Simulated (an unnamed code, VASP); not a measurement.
**Cross-check of Ge11H13 (H-capped Ge nanowire along [111]) between VASP and the unnamed code**

Wanted: the spread between two codes on one cell, functional and k mesh. The cell is taken from a series of runs on this material, whose earlier steps may have relaxed, scaled, displaced or heated it; both programs get it as it stands.

Method: plane waves, with VASP 6.6.1 beside it; PBE, in the unnamed code.

## 1. The starting structure

The cell holds 48 atoms: 22 Ge and 26 H. Cell: a = 15.499 Å, b = 18.815 Å, c = 9.800 Å, α = 90.0°, β = 90.0°, γ = 90.0°. It derives from Ge (diamond-structure). As first built, before any earlier steps moved the atoms or strained the cell (in the runner's words): square section of size parameter 3.53 A cut from diamond-structure Ge (a = 5.658 A) along [111], 1 periods, broken bonds capped with H Then every atom was moved at random, 0.02 A r.m.s. a Cartesian component (hydrogen 0.6 of that). Vacuum lies along a and b. The structure's axis is c.

## 2. VASP: single point, PBE, pair 1

A single point takes one fixed geometry, so differences don't come from the geometry; what else differs is listed under the comparison.

Lines of VASP's logs that name or quote its potential files are left out.

Contents of INCAR:

```
SYSTEM = Ge11H13
PREC = Accurate
ENCUT = 410
EDIFF = 1E-06
NELM = 120
ISMEAR = -1
SIGMA = 0.05
LREAL = Auto
ALGO = Normal
GGA = PE
NBANDS = 200
LORBIT = 11
LWAVE = .FALSE.
LCHARG = .FALSE.
ISIF = 2
LASPH = .TRUE.
GGA_COMPAT = .FALSE.
EFERMI = MIDGAP
NCORE = 2
```

Contents of POSCAR:

```
Ge11H13
1.0
   15.4992900000      0.0000000000      0.0000000000
    0.0000000000     18.8146000000      0.0000000000
    0.0000000000      0.0000000000      9.7999400000
Ge H
22 26
Direct
    0.3720300000      0.3185200000      0.0036700000
    0.3662000000      0.3137400000      0.2499100000
    0.3732300000      0.4381200000      0.3373500000
    0.3720800000      0.4366200000      0.5815300000
    0.3711100000      0.6852200000      0.9978200000
    0.3685800000      0.6846100000      0.2486100000
    0.3708900000      0.5594400000      0.6670900000
    0.3699400000      0.5616100000      0.9161500000
    0.6307300000      0.3162600000      0.9979800000
    0.6284800000      0.3145200000      0.2501600000
    0.6303700000      0.4410900000      0.3331500000
    0.6282300000      0.4396300000      0.5858500000
    0.4959800000      0.3757100000      0.6657000000
    0.4986000000      0.3792800000      0.9191000000
    0.6282200000      0.6824700000      0.0016400000
    0.6292500000      0.6825700000      0.2568200000
    0.5025000000      0.4990000000      0.9984600000
    0.5013400000      0.4991800000      0.2526300000
    0.5018400000      0.6243000000      0.3368100000
    0.5011100000      0.6206400000      0.5858500000
    0.6302700000      0.5613500000      0.6713700000
    0.6299800000      0.5620400000      0.9189000000
    0.2922700000      0.3543700000      0.9475600000
    0.3713500000      0.2384200000      0.9463900000
    0.2898700000      0.2749300000      0.3033400000
    0.4489600000      0.2782900000      0.3018200000
    0.2919200000      0.4782200000      0.2801200000
    0.2880400000      0.4018400000      0.6367900000
    0.4507400000      0.7213000000      0.9472900000
    0.2894400000      0.7238000000      0.9491200000
    0.3703900000      0.7598100000      0.2987900000
    0.2896100000      0.6468500000      0.3008000000
    0.2900900000      0.5974100000      0.6161700000
    0.2892200000      0.5238100000      0.9652400000
    0.6295900000      0.2378700000      0.9478700000
    0.7109000000      0.3553600000      0.9478300000
    0.7106400000      0.2770200000      0.3036500000
    0.5484200000      0.2774100000      0.3044300000
    0.7118900000      0.4780000000      0.2777500000
    0.7086200000      0.4005700000      0.6385700000
    0.5017500000      0.3028000000      0.6127000000
    0.5488300000      0.7231600000      0.9504300000
    0.7077400000      0.7220800000      0.9483800000
    0.7082600000      0.6426100000      0.3069500000
    0.6274800000      0.7595700000      0.2994100000
    0.5014000000      0.7008300000      0.6340400000
    0.7098600000      0.6004600000      0.6101700000
    0.7088400000      0.5223600000      0.9700600000
```

Contents of KPOINTS:

```
Automatic mesh
0
Gamma
1 1 1
0 0 0
```

PAW data sets: Ge_d and H (PBE family, release 64).

Command:

```console
$ mpirun -np 8 vasp_gam
```

Numbers of over 12 decimals in the logs are rounded to 6 here.

Output:

```text
[banner, memory and clock lines left out]
running    8 mpi-ranks, on    1 nodes
[...]
LDA part: xc-table for (Slater+PW92), standard interpolation
 POSCAR, INCAR and KPOINTS ok, starting setup
[...]
entering main loop
       N       E                     dE             d eps       ncg     rms          rms(c)
DAV:   1     0.365076888371E+04    0.36508E+04   -0.15309E+05   464   0.211E+03
DAV:   2     0.525493517096E+03   -0.31253E+04   -0.30514E+04   536   0.494E+02
DAV:   3    -0.126474354899E+03   -0.65197E+03   -0.63632E+03   568   0.202E+02
DAV:   4    -0.186254153144E+03   -0.59780E+02   -0.59443E+02   448   0.666E+01
[...]
DAV:  26    -0.181005151666E+03   -0.28316E-05   -0.25449E-07   296   0.425E-03    0.281E-04
DAV:  27    -0.181005153310E+03   -0.16446E-05   -0.82989E-08   280   0.252E-03    0.197E-04
DAV:  28    -0.181005153875E+03   -0.56457E-06   -0.34733E-08   280   0.118E-03
   1 F= -.18100515E+03 E0= -.18100515E+03  d E =-.240241E-11
```

Parts of OUTCAR (step 2):

```text
  Total        9.4639978      3.5727414     -0.0129024      1.0095233      0.1542422     -0.6501730
  in kB        5.3058504      2.0030046     -0.0072335      0.5659743      0.0864736     -0.3645099
  external PRESSURE =       2.4338738 kB  Pullay stress =       0.0000000 kB

 POSITION                                       TOTAL-FORCE (eV/Angst)
 -----------------------------------------------------------------------------------
      5.76620      5.99283      0.03597         0.138042     -1.228821     -0.180636
      5.67584      5.90289      2.44910         0.567473      0.972660     -0.106868
      5.78480      8.24305      3.30601        -0.527504     -0.386344     -0.658063
      5.76698      8.21483      5.69896        -0.614308      0.469156      0.297751
      5.75194     12.89214      9.77858        -1.007885     -0.677125      0.519416
      5.71273     12.88066      2.43636         1.018545     -0.515837     -0.458630
      5.74853     10.52564      6.53744         0.377809     -0.217018      0.141614
      5.73381     10.56647      8.97822         0.663295      0.326055     -0.103901
      9.77587      5.95031      9.78014        -0.646462     -0.210736      0.344387
      9.74099      5.91757      2.45155         0.817688      0.756954     -0.208106
      9.77029      8.29893      3.26485         0.076929     -0.933392      0.266593
      9.73712      8.27146      5.74129        -0.344545     -0.009232     -0.235132
      7.68734      7.06883      6.52382         0.741553      1.259417      0.740475
      7.72795      7.13600      9.00712         0.504575     -0.835051     -0.456103
[...]
-----------------------------------------------------------------------------------
    total drift:                                0.003928      0.008174     -0.002568

  FREE ENERGIE OF THE ION-ELECTRON SYSTEM (eV)
  ---------------------------------------------------
  free  energy   TOTEN  =      -181.0051538749 eV

  energy  without entropy=     -181.0051538749  energy(sigma->0) =     -181.00515387

[... 3 further parts left out ...]
[key lines of the parts left out:]
E-fermi :  -2.0238
```

## 3. The unnamed code: single point, PBE, pair 1

The unnamed code runs on its default PAW (the set named soft_2) files.

The same cell, functional, mesh and smearing now go to the unnamed code, which takes its cutoff from its data sets.

Contents of input.yaml:

```yaml
crystal:
  lattice:
    - [15.49929, 0.0, 0.0]
    - [0.0, 18.8146, 0.0]
    - [0.0, 0.0, 9.79994]
  atoms:
    - { symbol: Ge, position: [0.37203, 0.31852, 0.00367] }
    - { symbol: Ge, position: [0.3662, 0.31374, 0.24991] }
    - { symbol: Ge, position: [0.37323, 0.43812, 0.33735] }
    - { symbol: Ge, position: [0.37208, 0.43662, 0.58153] }
    - { symbol: Ge, position: [0.37111, 0.68522, 0.99782] }
    - { symbol: Ge, position: [0.36858, 0.68461, 0.24861] }
    - { symbol: Ge, position: [0.37089, 0.55944, 0.66709] }
    - { symbol: Ge, position: [0.36994, 0.56161, 0.91615] }
    - { symbol: Ge, position: [0.63073, 0.31626, 0.99798] }
    - { symbol: Ge, position: [0.62848, 0.31452, 0.25016] }
    - { symbol: Ge, position: [0.63037, 0.44109, 0.33315] }
    - { symbol: Ge, position: [0.62823, 0.43963, 0.58585] }
    - { symbol: Ge, position: [0.49598, 0.37571, 0.6657] }
    - { symbol: Ge, position: [0.4986, 0.37928, 0.9191] }
    - { symbol: Ge, position: [0.62822, 0.68247, 0.00164] }
    - { symbol: Ge, position: [0.62925, 0.68257, 0.25682] }
    - { symbol: Ge, position: [0.5025, 0.499, 0.99846] }
    - { symbol: Ge, position: [0.50134, 0.49918, 0.25263] }
    - { symbol: Ge, position: [0.50184, 0.6243, 0.33681] }
    - { symbol: Ge, position: [0.50111, 0.62064, 0.58585] }
    - { symbol: Ge, position: [0.63027, 0.56135, 0.67137] }
    - { symbol: Ge, position: [0.62998, 0.56204, 0.9189] }
    - { symbol: H, position: [0.29227, 0.35437, 0.94756] }
    - { symbol: H, position: [0.37135, 0.23842, 0.94639] }
    - { symbol: H, position: [0.28987, 0.27493, 0.30334] }
    - { symbol: H, position: [0.44896, 0.27829, 0.30182] }
    - { symbol: H, position: [0.29192, 0.47822, 0.28012] }
    - { symbol: H, position: [0.28804, 0.40184, 0.63679] }
    - { symbol: H, position: [0.45074, 0.7213, 0.94729] }
    - { symbol: H, position: [0.28944, 0.7238, 0.94912] }
    - { symbol: H, position: [0.37039, 0.75981, 0.29879] }
    - { symbol: H, position: [0.28961, 0.64685, 0.3008] }
    - { symbol: H, position: [0.29009, 0.59741, 0.61617] }
    - { symbol: H, position: [0.28922, 0.52381, 0.96524] }
    - { symbol: H, position: [0.62959, 0.23787, 0.94787] }
    - { symbol: H, position: [0.7109, 0.35536, 0.94783] }
    - { symbol: H, position: [0.71064, 0.27702, 0.30365] }
    - { symbol: H, position: [0.54842, 0.27741, 0.30443] }
    - { symbol: H, position: [0.71189, 0.478, 0.27775] }
    - { symbol: H, position: [0.70862, 0.40057, 0.63857] }
    - { symbol: H, position: [0.50175, 0.3028, 0.6127] }
    - { symbol: H, position: [0.54883, 0.72316, 0.95043] }
    - { symbol: H, position: [0.70774, 0.72208, 0.94838] }
    - { symbol: H, position: [0.70826, 0.64261, 0.30695] }
    - { symbol: H, position: [0.62748, 0.75957, 0.29941] }
    - { symbol: H, position: [0.5014, 0.70083, 0.63404] }
    - { symbol: H, position: [0.70986, 0.60046, 0.61017] }
    - { symbol: H, position: [0.70884, 0.52236, 0.97006] }
kpoints:
  mp_grid: { grid: [1, 1, 1] }
hamiltonian:
  xc: pbe
scf:
  occupations: { method: fermi_dirac, width: 0.05 }
output:
  forces: true
  eigenvalues: true
  populations: true
```

Command:

```console
$ dft run input.yaml --threads 8 --pin off --max-ram 15872MiB --backend cpu --events-out ev --progress --plain --runs-dir out
```

Output:

```text
Engine: dft, aarch64-unknown-linux-gnu
Pseudopotentials: kind: paw
Pseudopotential: Ge, paw, valence charge 14, recommended cutoff 420 eV (normal), Ge.paw
Pseudopotential: H, paw, valence charge 1, recommended cutoff 420 eV (normal), H.paw
Functional definition: PBE
  parameter kappa = 0.804
  parameter beta = 0.066725
  exchange = pbe_x(kappa = kappa, mu = beta*pi^2/3)
  correlation = pbe_c(beta = beta)
Crystal: 48 atoms, lattice volume = 2857.789 Å³
Basis set: ecut = 420 eV, 55893 PW (Γ), exchange–correlation on 216×256×144 points (8 copies of the dense FFT grid, shifted against one another)
Bands: 215, of which v1, the nominal top of the filled ones, is band 167 counted from 1 (166 counted from 0)
Symmetry: 1 space group operations
Space group: P1 (ITA 1), of the structure as read, at distance tolerance 1.4e-4 Å
k-points: 1
Non-local potential: Ge, projectors of the file, l = 0: 2, l = 1: 2, l = 2: 3, l = 3: 1
Non-local potential: H, projectors of the file, l = 0: 2, l = 1: 1
PAW form: soft (Blöchl's): semilocal exchange-correlation on the pseudo side does not see the compensation charge
PAW one-centre angular grid: Ge, 590 points (default); XC on 64 Gauss nodes
PAW one-centre angular grid: H, 110 points (default); XC on 64 Gauss nodes
Initial density: superposition of atomic densities (neutral atoms: chi_scale 0, normalization atom), corrected by the library's trained network
Initial wavefunctions: pseudopotential atomic-orbital guess
Functional: x = pbe(κ = 0.804, μ = 0.219515), c = pbe(β = 0.066725)
SCF iter   1: F=—  HF=-94895.849619 eV  |F-HF|=—  |Δ(HF+E_count)|=         —  Δρ=1.11e-3  dr2=5.76e-2  ethr=1.77e-3  ⟨swp⟩=7.0  Hψ=913  notcnv=0  defer=6
preconditioner: auto → Resta (q_TF=auto, 1.908 Å⁻¹)  ε∞=1.6  [insulator: Δε(μ)=2.876 eV  Ē_g=9.221 eV  σ=0.050 eV  W_gap=1.00  n_scr=338 (ndim 8)  ℏωp=7.4 eV  f_vac=0.711  D(μ)=0.00/eV (n_scr^D=0)  ε∞_Penn≈1.6  vacuum switching on, ρ_ref=6.2e-3 e/Å³]
SCF iter   2: F=—  HF=-94895.851346 eV  |F-HF|=—  |Δ(HF+E_count)|=   1.73e-3  Δρ=4.93e-4  dr2=1.23e-2  ethr=1.72e-5  ⟨swp⟩=2.0  Hψ=420  notcnv=0  defer=39
SCF iter   3: F=—  HF=-94895.857381 eV  |F-HF|=—  |Δ(HF+E_count)|=   6.03e-3  Δρ=2.29e-4  dr2=2.63e-3  ethr=3.68e-6  ⟨swp⟩=2.0  Hψ=337  notcnv=0  defer=39
SCF iter   4: F=—  HF=-94895.860817 eV  |F-HF|=—  |Δ(HF+E_count)|=   3.44e-3  Δρ=7.14e-5  dr2=1.77e-4  ethr=7.87e-7  ⟨swp⟩=2.0  Hψ=230  notcnv=0  defer=39
SCF iter   5: F=—  HF=-94895.860960 eV  |F-HF|=—  |Δ(HF+E_count)|=   1.43e-4  Δρ=3.39e-5  dr2=1.25e-4  ethr=5.31e-8  ⟨swp⟩=2.0  Hψ=340  notcnv=0  defer=39
SCF iter   6: F=—  HF=-94895.860934 eV  |F-HF|=—  |Δ(HF+E_count)|=   2.65e-5  Δρ=1.02e-5  dr2=3.06e-6  ethr=3.76e-8  ⟨swp⟩=2.0  Hψ=340  notcnv=0  defer=39
SCF iter   7: F=—  HF=-94895.861313 eV  |F-HF|=—  |Δ(HF+E_count)|=   3.80e-4  Δρ=3.23e-6  dr2=8.79e-7  ethr=9.16e-10  ⟨swp⟩=2.0  Hψ=340  notcnv=0  defer=39
SCF iter   8: F=-94895.861314 eV  HF=-94895.861314 eV  |F-HF|=8.60e-8  |Δ(HF+E_count)|=   5.37e-7  Δρ=1.17e-6  dr2=9.93e-8  ethr=2.99e-11  ⟨swp⟩=16.0  Hψ=1369  notcnv=0
SCF 1 converged in 8 iterations: F = -94895.861314 eV  dr2 = 9.93e-8
  greatest PAW one-centre occupation: 0.998 electrons in one spin orbital (limit 2), on the Ge atom at site 1 (counted from 0), in its partial waves of l = 2
SCF converged after 8 iterations
Free energy (F): -94895.861314 eV
Harris-Foulkes:  -94895.861314 eV  (|F-HF|=8.60e-8)
Internal energy: -94895.861314 eV  (E = F + TS)
E sigma→0 (E₀):  -94895.861314 eV
Fermi energy:    -1.384500 eV
--- Per-component energies (eV) ---
  E_band       = -6631.557091
  E_kinetic    = 2791.754394
  E_local      = -197824.068439  (includes V_loc(G=0)·N_el)
  E_nonlocal   = 9270.838028
  E_hartree    = 93890.061013
  E_xc         = -1884.128921
  E_vxc        = -1706.684982  (∫ρ·V_xc dr)
  E_paw        = -44473.737451  (= ΣΔE_a)
  E_vpaw       = -6943.520401  (= ΣTr[D̂ρ^β])
  E_aug_tail   = -0.026201  (compensation charges beyond the density's cutoff)
  E_ewald      = 43333.446263
  E_smearing   = -0.000000  (= −TS)
  E_closure    = -0.000000  (closes the sum)
  Σ components = -94895.861314   (vs F -94895.861314, Δ=0.00e0)
--- Forces (eV/Å), atoms counted from 1 ---
  atom   1  Ge     0.15856953    -1.22580544    -0.16797797
  atom   2  Ge     0.57086651     1.00130787    -0.12474709
  atom   3  Ge    -0.51114490    -0.39253912    -0.65295432
  atom   4  Ge    -0.60065531     0.47839093     0.29456186
  atom   5  Ge    -1.01659393    -0.70474626     0.53480292
  atom   6  Ge     1.04396135    -0.53220925    -0.47887808
  atom   7  Ge     0.39632283    -0.22868326     0.14859837
  atom   8  Ge     0.68667527     0.33595149    -0.10882798
  atom   9  Ge    -0.66830741    -0.20563045     0.35577072
  atom  10  Ge     0.82396121     0.78268358    -0.22345935
  atom  11  Ge     0.06021835    -0.94120541     0.27322943
  atom  12  Ge    -0.36028009    -0.00333745    -0.24191538
  atom  13  Ge     0.73964067     1.29048612     0.75607717
  atom  14  Ge     0.50896296    -0.83753387    -0.45900478
  atom  15  Ge     0.41561292     0.10845357     0.69924383
  atom  16  Ge    -0.14099730    -0.14182523    -1.04724474
  atom  17  Ge    -0.53110124     0.64929266     0.39942060
  atom  18  Ge    -0.05938196     0.48861160    -0.29507376
  atom  19  Ge    -0.80745620    -0.25386493    -0.14132949
  atom  20  Ge    -0.16469945     0.50517689     0.14577724
  atom  21  Ge     0.08059408    -0.05075654    -0.20040705
  atom  22  Ge    -0.26651977     0.16518563    -0.27565557
  atom  23  H     -0.46568805     0.25256534    -0.17143924
  atom  24  H      0.02822063     0.71924561     0.19992520
[...]
atom  41  H      0.01727089    -1.39210025    -0.44508973
  atom  42  H      0.22567003     0.01478786    -0.04354293
  atom  43  H      0.28642513     0.08742952    -0.07952792
  atom  44  H      0.35706128    -0.05098260     0.14958862
  atom  45  H      0.13968718     0.56136566     0.32758228
  atom  46  H     -0.02700295    -0.32666299    -0.02910830
  atom  47  H     -0.00472022    -0.00865638     0.08587442
  atom  48  H      0.44115507    -0.20098531     0.22028259
  max |Σ_I F_I| component: 1.68e-4 eV/Å
--- Band table (eV) ---
  k-point 0: bands = [... 163 lower, -3.4997, -3.4590, -3.4216, -2.8094, 0.0484, 0.1477, 0.2278, 0.3176, ... 44 higher]
--- Löwdin populations: 48 sites ---
  site symbol       q [e]
     0     Ge     13.8424
     1     Ge     13.8229
     2     Ge     13.9270
     3     Ge     13.9149
     4     Ge     13.8261
     5     Ge     13.8284
     6     Ge     13.9148
     7     Ge     13.9222
     8     Ge     13.8343
     9     Ge     13.8387
    10     Ge     13.9243
    11     Ge     13.9231
    12     Ge     13.9074
    13     Ge     13.9872
    14     Ge     13.8360
    15     Ge     13.8252
    16     Ge     13.9925
    17     Ge     13.9941
    18     Ge     13.9928
    19     Ge     13.9315
    20     Ge     13.9163
    21     Ge     13.9116
    22      H      1.0296
    23      H      1.0399
[...]
40      H      1.0212
    41      H      1.0363
    42      H      1.0311
    43      H      1.0256
    44      H      1.0261
    45      H      1.0379
    46      H      1.0293
    47      H      1.0237
  spilling = 0.004196 (of n_electrons = 334.000000)
```

Wall time 8.4 s (8 threads of Arm Neoverse V2, shared host); peak memory 2.4 GiB.

## 4. Comparison

Known differences besides the potentials themselves: the cutoff is 420 eV in the unnamed code and 410 eV in VASP (PREC = Accurate, projectors in real space). Total energies have different zeros and are not compared.

Both answers:

| quantity | unnamed code | VASP | difference |
| --- | --- | --- | --- |
| gap on the k mesh (eV) | 2.858 | 2.862 | -0.004 |

Forces on 8 of the 48 atoms, those with the largest forces and the largest differences (eV/Å; atoms numbered as in POSCAR):

```
atom        unnamed x, y, z           VASP x, y, z
 Ge1  0.159, -1.226, -0.168  0.138, -1.229, -0.181
 Ge2   0.571, 1.001, -0.125   0.567, 0.973, -0.107
 Ge5  -1.017, -0.705, 0.535  -1.008, -0.677, 0.519
 Ge6  1.044, -0.532, -0.479  1.019, -0.516, -0.459
Ge10   0.824, 0.783, -0.223   0.818, 0.757, -0.208
Ge13    0.740, 1.290, 0.756    0.742, 1.259, 0.740
 H29   0.268, 0.440, -0.294   0.237, 0.425, -0.282
 H41  0.017, -1.392, -0.445  0.015, -1.356, -0.431
```

The forces differ by 15 meV/Å r.m.s., which is 3.4 % of the r.m.s. force of 0.430 eV/Å (both taken over all components). A gap on the mesh is an upper bound, since the band edges may lie between its points. Where the cell holds vacuum, a pressure given here is an average over it and none of the material.

(Part 1 of 2 ends here.)

[Lines on the potential files, build, host, timing and source positions are cut from VASP's logs without a mark.]

[Logs are printed without paths, hosts, clocks, repeated set-up lines and the standing remarks that a program may print on its own settings, such as how far it seeks lower states.]

[Hosts, paths, dates, database ids (printed as entryN), source tags and the programs' standing remarks are cut or masked in the printed files.]

[VASP runs that did not converge can be left out without a line of their own.]
